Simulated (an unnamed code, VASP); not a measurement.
**GaAs (GaAs, zinc blende, strained to Si (110)) in two plane-wave programs**

Aim: how closely do two programs agree when they are given the same cell, functional and k mesh? The cell is generated by rule, not measured, and may not be a known phase. Of the first pair: The structure shown is the start of the unnamed-code relaxation below; VASP solves that cell, so the two are compared at the walk's first step.

Method: plane waves, with VASP 6.6.1 beside it; PBEsol and PBE, in the unnamed code.

### 1. The structure

It takes space group Imm2 (No. 44, orthorhombic). The conventional cell has a = 3.840 Å, b = 4.076 Å, c = 5.431 Å, α = 90.00°, β = 90.00°, γ = 90.00°. Ga has 4 As at 2.35 to 2.45 Å nearest. As has 4 Ga at 2.35 to 2.45 Å nearest. Farther neighbours are not listed.

### 2. The unnamed code: relaxation, PBEsol

The unnamed code runs on its default PAW (the set named soft_2) files.

The two programs are compared at the cell with which this relaxation starts, whose forces are those of its first step.

The input, input.yaml:

```yaml
crystal:
  lattice:
    - [3.8402969286, 0.0, 0.0]
    - [0.0, 5.431, 0.0]
    - [0.0, 0.0, 4.0757634868]
  atoms:
    - { symbol: Ga, position: [0.0, 0.0, 0.0] }
    - { symbol: As, position: [0.5, 0.75, 0.0] }
    - { symbol: Ga, position: [0.5, 0.5, 0.5] }
    - { symbol: As, position: [0.0, 0.25, 0.5] }
hamiltonian:
  xc: pbesol
kpoints:
  mp_grid: { grid: [8, 6, 8] }
scf:
  occupations: { method: fixed }
  convergence: { dr2_threshold: 1.0e-09 }
output:
  eigenvalues: true
relax:
  cell: { fix: [a, b, alpha, beta, gamma] }
  f_tol: 0.01
  max_steps: 40
checkpoint:
  write: sol.a.run
  compress: false
  write_wavefunctions: false
```

Command:

```bash
dft run input.yaml --threads 4 --pin off --max-ram 16384MiB --backend cpu --events-out ev --progress --plain --runs-dir out
```

Numbers of over 12 decimals in the logs are rounded to 6 here.

Output:

```text
Warning: relax.cell: scf.convergence.dr2_threshold = 1e-9 eV is looser than the 4e-10 eV advised for a relaxation that steers and ends on the stress (1e-10 eV for each atom of the cell: 4). What an SCF threshold leaves in a stress goes as its square root, and in the free energy as the threshold itself, and one threshold admits the most on a small cell: [figures from the program's tests cut] Set scf.convergence.dr2_threshold to 4e-10 eV or tighter. The threshold is an SCF's pass mark: one that does not reach it within its budget of iterations ends unconverged, or closes short of it on a stop that the run arms, and scf.convergence.dr2_threshold's page says what that costs each kind of run
Engine: dft, aarch64-unknown-linux-gnu
Pseudopotentials: kind: paw
Pseudopotential: Ga, paw, valence charge 13, recommended cutoff 420 eV (normal), Ga.paw
Pseudopotential: As, paw, valence charge 15, recommended cutoff 420 eV (normal), As.paw
Functional definition: PBEsol
  exchange = pbesol_x
  correlation = pbesol_c
Crystal: 4 atoms, lattice volume = 85.007 Å³
Basis set: ecut = 420 eV, 1655 PW (Γ), exchange–correlation on 54×80×60 points (8 copies of the dense FFT grid, shifted against one another)
Bands: 34, of which v1, the nominal top of the filled ones, is band 28 counted from 1 (27 counted from 0)
Symmetry: 8 space group operations
Space group: Imm2 (ITA 44), of the structure as read, at distance tolerance 4.4e-5 Å
k-points: 100 of 384 (time reversal used)
Non-local potential: Ga, projectors of the file, l = 0: 2, l = 1: 2, l = 2: 3, l = 3: 1
Non-local potential: As, projectors of the file, l = 0: 2, l = 1: 2, l = 2: 3, l = 3: 1
PAW form: soft (Blöchl's): semilocal exchange-correlation on the pseudo side does not see the compensation charge
PAW frozen core: Ga, regenerated for the run's functional, and the local potential with it (the file was generated under x = pbe(κ = 0.804, μ = 0.219515), c = pbe(β = 0.066725))
PAW frozen core: As, regenerated for the run's functional, and the local potential with it (the file was generated under x = pbe(κ = 0.804, μ = 0.219515), c = pbe(β = 0.066725))
PAW one-centre angular grid: Ga, 590 points (default); XC on 64 Gauss nodes
PAW one-centre angular grid: As, 590 points (default); XC on 64 Gauss nodes
Initial density: superposition of atomic densities (neutral atoms: chi_scale 0, normalization atom), corrected by the library's trained network
Initial wavefunctions: pseudopotential atomic-orbital guess
Functional: x = pbesol(κ = 0.804, μ = 0.123457), c = pbesol(β = 0.046)
SCF iter   1: F=—  HF=-17113.543784 eV  |F-HF|=—  |Δ(HF+E_count)|=         —  Δρ=3.20e-3  dr2=1.26e-2  ethr=1.77e-3  ⟨swp⟩=4.8  Hψ=11463  notcnv=0  defer=336
preconditioner: auto → Resta (q_TF=auto, 2.545 Å⁻¹)  ε∞=3.6  [insulator: Δε(μ)=0.733 eV  Ē_g=14.852 eV  n_scr=28 (ndim 8)  ℏωp=24.2 eV  f_vac=0.069  ε∞_Penn≈3.6]
SCF iter   2: F=—  HF=-17113.537646 eV  |F-HF|=—  |Δ(HF+E_count)|=   6.14e-3  Δρ=1.66e-3  dr2=3.20e-3  ethr=2.24e-5  ⟨swp⟩=3.0  Hψ=7199  notcnv=0  defer=400
SCF iter   3: F=—  HF=-17113.537196 eV  |F-HF|=—  |Δ(HF+E_count)|=   4.50e-4  Δρ=5.23e-4  dr2=3.79e-4  ethr=5.71e-6  ⟨swp⟩=3.0  Hψ=5217  notcnv=0  defer=400
SCF iter   4: F=—  HF=-17113.537224 eV  |F-HF|=—  |Δ(HF+E_count)|=   2.74e-5  Δρ=2.21e-4  dr2=6.29e-5  ethr=6.76e-7  ⟨swp⟩=2.0  Hψ=5216  notcnv=0  defer=400
SCF iter   5: F=—  HF=-17113.537212 eV  |F-HF|=—  |Δ(HF+E_count)|=   1.23e-5  Δρ=1.30e-4  dr2=1.17e-5  ethr=1.12e-7  ⟨swp⟩=2.0  Hψ=5017  notcnv=0  defer=183
SCF iter   6: F=—  HF=-17113.537221 eV  |F-HF|=—  |Δ(HF+E_count)|=   9.80e-6  Δρ=2.09e-5  dr2=3.64e-7  ethr=2.08e-8  ⟨swp⟩=2.0  Hψ=5015  notcnv=0  defer=183
SCF iter   7: F=—  HF=-17113.537220 eV  |F-HF|=—  |Δ(HF+E_count)|=   9.34e-7  Δρ=5.29e-6  dr2=1.72e-8  ethr=6.51e-10  ⟨swp⟩=2.0  Hψ=6017  notcnv=0  defer=183
SCF iter   8: F=-17113.537220 eV  HF=-17113.537220 eV  |F-HF|=9.82e-11  |Δ(HF+E_count)|=   2.72e-8  Δρ=1.25e-6  dr2=8.04e-10  ethr=1.79e-12  ⟨swp⟩=8.5  Hψ=19118  notcnv=0
SCF 1 converged in 8 iterations: F = -17113.537220 eV  dr2 = 8.04e-10
  greatest PAW one-centre occupation: 0.999 electrons in one spin orbital (limit 2), on the As atom at site 3 (counted from 0), in its partial waves of l = 2
relax step   1: F+E_penalty+E_count = -17113.53722041 eV  Δ(F+E_penalty+E_count) = +0.000e0 eV  max|allowed force component| = 5.869e-1 eV/Å  Δτ_max = 0.0000 Å  P = +5.494 GPa  Ω = 85.007 Å³  fix = [a, b, alpha, beta, gamma]  reactions: a +10.463, b +6.489 GPa  (8 SCF iters, accepted)
[...]
relax step   2: F+E_penalty+E_count = -17113.57023819 eV  Δ(F+E_penalty+E_count) = -3.302e-2 eV  max|allowed force component| = 1.405e-1 eV/Å  Δτ_max = 0.0246 Å  P = +4.363 GPa  Ω = 85.787 Å³  energy of the carried Pulay correction = -1.669e-4 eV  fix = [a, b, alpha, beta, gamma]  reactions: a +8.168, b +5.464 GPa  (8 SCF iters, accepted)
[...]
relax step   3: F+E_penalty+E_count = -17113.57220084 eV  Δ(F+E_penalty+E_count) = -1.963e-3 eV  max|allowed force component| = 4.111e-3 eV/Å  Δτ_max = 0.0063 Å  P = +4.353 GPa  Ω = 85.715 Å³  energy of the carried Pulay correction = -1.515e-4 eV  fix = [a, b, alpha, beta, gamma]  reactions: a +7.673, b +5.407 GPa  (6 SCF iters, accepted)
[...]
relax step   4: F+E_penalty+E_count = -17113.57234615 eV  Δ(F+E_penalty+E_count) = -1.453e-4 eV  max|allowed force component| = 4.111e-3 eV/Å  Δτ_max = 0.0000 Å  P = +4.353 GPa  Ω = 85.715 Å³  fix = [a, b, alpha, beta, gamma]  reactions: a +7.674, b +5.407 GPa  stress off target by 2.24e-2 GPa on what of the cell is left free  SCF on the basis re-selected at this cell (its energy is not comparable with the rows above)  (4 SCF iters)
basis re-selected at this cell: Δ(F+E_penalty+E_count) = -1.453e-4 eV, ΔP = +0.000 GPa vs the last step (what re-selecting the basis moved, of the pressure what is left beyond the Pulay correction that the steps carried, after the strain that the cell walked since its last selection, with what the two solves' SCF thresholds leave and, on support functions, any second-order correction that the steps lacked; it is no m [...]
SCF converged after 4 iterations
Free energy (F): -17113.572346 eV
Harris-Foulkes:  -17113.572346 eV  (|F-HF|=6.55e-11)
Internal energy: -17113.572346 eV  (E = F + TS)
E sigma→0 (E₀):  -17113.572346 eV
Fermi energy:    9.030157 eV
--- Per-component energies (eV) ---
  E_band       = -597.076182
  E_kinetic    = 441.849301
  E_local      = -7677.113965  (includes V_loc(G=0)·N_el)
  E_nonlocal   = -484.749876
  E_hartree    = 3879.959105
  E_xc         = -296.167206
  E_vxc        = -277.057736  (∫ρ·V_xc dr)
  E_paw        = -7484.840575  (= ΣΔE_a)
  E_vpaw       = -359.921523  (= ΣTr[D̂ρ^β])
  E_aug_tail   = -0.000257  (compensation charges beyond the density's cutoff)
  E_ewald      = -5496.167686
  E_core_change = 3.658813  (= ΣΔE_core)
  E_smearing   = -0.000000  (= −TS)
  E_closure    = 0.000000  (closes the sum)
  Σ components = -17113.572346   (vs F -17113.572346, Δ=0.00e0)
--- Forces (eV/Å), atoms counted from 1 ---
  atom   1  Ga     0.00000000     0.00411115    -0.00000000
  atom   2  As     0.00000000    -0.00411155     0.00000000
  atom   3  Ga     0.00000000     0.00411115    -0.00000000
  atom   4  As     0.00000000    -0.00411155     0.00000000
  max |Σ_I F_I| component: 8.13e-7 eV/Å
--- Stress (GPa, compression-positive) ---
        7.673740       0.000000       0.000000
        0.000000       5.407271      -0.000000
        0.000000      -0.000000      -0.022430
  P = ⅓ Tr σ = 4.3529 GPa (43.529 kbar)
--- Band table (eV; the first three rows and the last of 100) ---
  k-point 0: bands = [... 24 lower, 6.1961, 8.4592, 8.8438, 9.0302, 9.4387, 9.5168, 10.6036, 12.2059, ... 2 higher]
  k-point 1: bands = [... 24 lower, 6.3012, 7.0663, 8.3544, 8.9443, 10.3224, 10.7350, 10.7766, 12.4824, ... 2 higher]
  k-point 2: bands = [... 24 lower, 5.4416, 6.6055, 7.2720, 8.6718, 10.9789, 11.7492, 12.3663, 13.1991, ... 2 higher]
  k-point 99: bands = [... 24 lower, 4.9743, 4.9743, 5.1562, 5.1562, 13.6580, 13.6580, 13.8561, 13.8561, ... 2 higher]
--- Relaxed structure (3 steps of the walk, 3 accepted, 1 SCFs on fresh bases) ---
  F+E_penalty+E_count = -17113.57234615 eV   max|allowed force component| = 4.111e-3 eV/Å   (the final SCF, on the basis selected at the relaxed cell)
  cell:  # Å, volume = 85.7153 Å³
    - [3.8402969286, 0, 0.0]
    - [0, 5.431, 0.0]
    - [0.0, 0.0, 4.109733]
  atoms:
    - { symbol: Ga, position: [0.0, 0.0056919, 0.0] }
    - { symbol: As, position: [0.5, 0.744308, 0.0] }
    - { symbol: Ga, position: [0.5, 0.505692, 0.5] }
    - { symbol: As, position: [0, 0.244308, 0.5] }
```

It took 31 s on 4 threads of Arm Neoverse V1, shared host; peak memory 0.54 GiB.

In the SCF lines HF is the Harris–Foulkes energy and dr2 the Hartree energy of the density residual, in eV; the loop may stop once dr2 is under the threshold and the program's other checks hold. Hψ counts applications of the Hamiltonian.

### 3. VASP: single point, PBEsol, start cell, pair 1

The same cell, functional and mesh now go to VASP, with its own data sets.

Lines of VASP's logs that name or quote its potential files are left out.

The input, INCAR:

```
SYSTEM = GaAs
PREC = Accurate
ENCUT = 400
EDIFF = 1E-06
NELM = 120
ISMEAR = 0
SIGMA = 0.01
LREAL = .FALSE.
ALGO = Normal
GGA = PS
NBANDS = 24
LORBIT = 11
LWAVE = .FALSE.
LCHARG = .FALSE.
ISIF = 2
LASPH = .TRUE.
GGA_COMPAT = .FALSE.
EFERMI = MIDGAP
KPAR = 4
```

The input, POSCAR:

```
GaAs
1.0
    3.8402970000      0.0000000000      0.0000000000
    0.0000000000      5.4310000000      0.0000000000
    0.0000000000      0.0000000000      4.0757630000
Ga As
2 2
Direct
    0.9999999349      0.0000000000      0.0000000613
    0.4999999349      0.5000000000      0.5000000613
    0.4999999349      0.7500000000      0.0000000613
    0.9999999349      0.2500000000      0.5000000613
```

The input, KPOINTS:

```
Automatic mesh
0
Gamma
8 6 8
0 0 0
```

PAW data sets: Ga_d and As (PBE family, release 64).

Command:

```bash
mpirun -np 4 vasp_std
```

Output:

```text
[banner, memory and clock lines left out]
running    4 mpi-ranks, on    1 nodes
 distrk:  each k-point on    1 cores,    4 groups
 distr:  one band on    1 cores,    1 groups

 POSCAR found type information on POSCAR GaAs
 POSCAR found :  2 types and       4 ions
|                                                                             |
|               ----> ADVICE to this user running VASP <----                  |
|                                                                             |
|     You enforced a specific xc type in the INCAR file but a different       |
|     [... a line on the potential file left out ...]
|     I HOPE YOU KNOW WHAT YOU ARE DOING!                                     |
|                                                                             |

 LDA part: xc-table for (Slater+PW92), standard interpolation
 POSCAR, INCAR and KPOINTS ok, starting setup
 FFT: planning ... GRIDC
 FFT: planning ... GRID_SOFT
 FFT: planning ... GRID
 WAVECAR not read
 entering main loop
       N       E                     dE             d eps       ncg     rms          rms(c)
DAV:   1     0.209986160226E+03    0.20999E+03   -0.15532E+04  4976   0.186E+03
DAV:   2     0.327180835491E+01   -0.20671E+03   -0.20095E+03  5320   0.399E+02
DAV:   3    -0.179188381931E+02   -0.21191E+02   -0.21101E+02  5960   0.110E+02
DAV:   4    -0.184300737280E+02   -0.51124E+00   -0.51101E+00  5616   0.193E+01
DAV:   5    -0.184401686577E+02   -0.10095E-01   -0.10093E-01  5920   0.241E+00    0.449E+00
DAV:   6    -0.180690918259E+02    0.37108E+00   -0.59692E-01  7016   0.132E+01    0.255E+00
DAV:   7    -0.179954530388E+02    0.73639E-01   -0.28226E-01  6448   0.359E+00    0.771E-01
DAV:   8    -0.179931931730E+02    0.22599E-02   -0.46810E-02  5792   0.289E+00    0.223E-01
DAV:   9    -0.179932347932E+02   -0.41620E-04   -0.56704E-03  5968   0.135E+00    0.684E-02
DAV:  10    -0.179932139475E+02    0.20846E-04   -0.77017E-04  5776   0.320E-01    0.264E-02
DAV:  11    -0.179932594082E+02   -0.45461E-04   -0.13889E-04  6240   0.804E-02    0.115E-02
DAV:  12    -0.179932588483E+02    0.55985E-06   -0.94756E-06  5768   0.302E-02
   1 F= -.17993259E+02 E0= -.17993259E+02  d E =0.000000E+00
```

From OUTCAR (step 3):

```text
ion  position               nearest neighbor table
   1  1.000  0.000  0.000-   3 2.35   3 2.35   4 2.45   4 2.45
   2  0.500  0.500  0.500-   4 2.35   4 2.35   3 2.45   3 2.45
   3  0.500  0.750  0.000-   1 2.35   1 2.35   2 2.45   2 2.45
   4  1.000  0.250  0.500-   2 2.35   2 2.35   1 2.45   1 2.45

  LATTYP: Found a simple orthorhombic cell.
 ALAT       =     3.8402970000
 B/A-ratio  =     1.0613145285
 C/A-ratio  =     1.4142135361

 Subroutine GETGRP returns: Found  4 space group operations
 (whereof  4 operations were pure point group operations)

The static configuration has the point symmetry C_2v.

 Found    100 irreducible k-points:

   k-points           NKPTS =    100   k-points in BZ     NKDIM =    100   number of bands    NBANDS=     24

   dimension x,y,z NGX =    28 NGY =   36 NGZ =   28
   dimension x,y,z NGXF=    56 NGYF=   72 NGZF=   56

   ENCUT  =  400.0 eV  29.40 Ry    5.42 a.u.   6.26  8.86  6.65*2*pi/ulx,y,z

   NELECT =      36.0000    total number of electrons

 k-points in reciprocal lattice and weights: Automatic mesh
   0.00000000  0.00000000  0.00000000       0.003
   0.12500000  0.00000000  0.00000000       0.005
   0.25000000  0.00000000  0.00000000       0.005
   0.37500000  0.00000000  0.00000000       0.005
   0.50000000  0.00000000  0.00000000       0.003
   0.00000000  0.16666667  0.00000000       0.005
   0.12500000  0.16666667  0.00000000       0.010
   0.25000000  0.16666667  0.00000000       0.010
   0.37500000  0.16666667  0.00000000       0.010
[...]
0.37500000  0.50000000  0.50000000       0.005
   0.50000000  0.50000000  0.50000000       0.003

 average (electrostatic) potential at core
       1 -65.7358       2 -65.7358       3 -49.6795       4 -49.6795

 E-fermi :   4.8355

 k-point     1 :       0.0000    0.0000    0.0000
  band No.  band energies     occupation
    ...
     14       1.0492      2.00000
     15       1.6498      2.00000
     16       4.2654      2.00000
     17       4.4293      2.00000
     18       4.4560      2.00000
     19       5.2439      0.00000
     20       5.2499      0.00000
     21       6.0167      0.00000
     22       7.7115      0.00000
     23       8.1589      0.00000
    ...

 k-point     2 :       0.1250    0.0000    0.0000
  band No.  band energies     occupation
    ...
     14       0.9940      2.00000
     15       1.1772      2.00000
     16       2.9970      2.00000
     17       4.0917      2.00000
     18       4.1970      2.00000
     19       5.3827      0.00000
     20       5.9855      0.00000
     21       7.1695      0.00000
     22       7.8420      0.00000
     23       8.3907      0.00000
    ...

 k-point     3 :       0.2500    0.0000    0.0000
  band No.  band energies     occupation
    ...
     14       0.2184      2.00000
     15       1.2049      2.00000
     16       1.5479      2.00000
     17       3.1056      2.00000
     18       3.9478      2.00000
     19       5.7423      0.00000
     20       6.4786      0.00000
     21       8.2344      0.00000
     22       8.4921      0.00000
     23       9.5183      0.00000
    ...

  Total        5.5958687      3.4815646     -0.2228019      0.0000000      0.0000000      0.0000000
  in kB      105.4689353     65.6192855     -4.1992907      0.0000000      0.0000000      0.0000000
  external PRESSURE =      55.6296434 kB  Pullay stress =       0.0000000 kB

  energy-cutoff  :      400.00
  volume of cell :       85.01
      direct lattice vectors                 reciprocal lattice vectors
     3.840297000  0.000000000  0.000000000     0.260396527  0.000000000  0.000000000
     0.000000000  5.431000000  0.000000000     0.000000000  0.184128153  0.000000000
     0.000000000  0.000000000  4.075763000     0.000000000  0.000000000  0.245352833

 POSITION                                       TOTAL-FORCE (eV/Angst)
 -----------------------------------------------------------------------------------
      3.84030      0.00000      0.00000         0.000000      0.591298     -0.000000
      1.92015      2.71550      2.03788         0.000000      0.591298     -0.000000
      1.92015      4.07325      0.00000        -0.000000     -0.591298      0.000000
      3.84030      1.35775      2.03788        -0.000000     -0.591298      0.000000
 -----------------------------------------------------------------------------------
    total drift:                                0.000223     -0.000090     -0.000250

  FREE ENERGIE OF THE ION-ELECTRON SYSTEM (eV)
  ---------------------------------------------------
  free  energy   TOTEN  =       -17.9932588483 eV

  energy  without entropy=      -17.9932588483  energy(sigma->0) =      -17.99325885

 total charge
# of ion       s       p       d       tot
------------------------------------------
    1        0.888   0.867  10.007  11.762
    2        0.888   0.867  10.007  11.762
    3        1.209   1.638   0.037   2.883
    4        1.209   1.638   0.037   2.883
--------------------------------------------------
tot          4.192   5.011  20.087  29.290

[... 3 further parts left out ...]
```

The run ends at a pressure of 5.56 GPa, with forces up to 0.59 eV/Å.

### 4. Comparison

Known differences besides the potentials themselves: fixed occupations in the unnamed code, narrow Gaussian smearing in VASP; the data sets hold 56 valence electrons in the unnamed code (on its default PAW (the set named soft_2) files) and 36 in VASP; the cutoff is 420 eV in the unnamed code and 400 eV in VASP; the unnamed code makes its cores anew for this functional, VASP keeps those of its PBE data sets. Total energies have different zeros and are not compared.

Forces (eV/Å; atoms numbered as in POSCAR):

| atom | unnamed code x, y, z | VASP x, y, z |
| --- | --- | --- |
| Ga1 | 0.000, 0.587, 0.000 | 0.000, 0.591, 0.000 |
| Ga2 | 0.000, 0.587, 0.000 | 0.000, 0.591, 0.000 |
| As3 | 0.000, -0.587, 0.000 | 0.000, -0.591, 0.000 |
| As4 | 0.000, -0.587, 0.000 | 0.000, -0.591, 0.000 |

The forces differ by 2.5 meV/Å r.m.s., which is 0.7 % of the r.m.s. force of 0.341 eV/Å (both taken over all components).

### 5. The unnamed code: relaxation, PBEsol

This run makes the geometry at which the two programs are then compared. The cell compared in this pair holds 85.72 Å³, against 85.01 Å³ for the pair before.

The structure compared here is the end of the unnamed-code relaxation.

This is the run of step 2 again, met here at its other cell.

(Continued in part 2 of 2.)

[Lines on the potential files, build, host, timing and source positions are cut from VASP's logs without a mark.]

[Logs are printed without paths, hosts, clocks, repeated set-up lines and the standing remarks that a program may print on its own settings, such as how far it seeks lower states.]

[Hosts, paths, dates, database ids (printed as entryN), source tags and the programs' standing remarks are cut or masked in the printed files.]

[VASP runs that did not converge can be left out without a line of their own.]
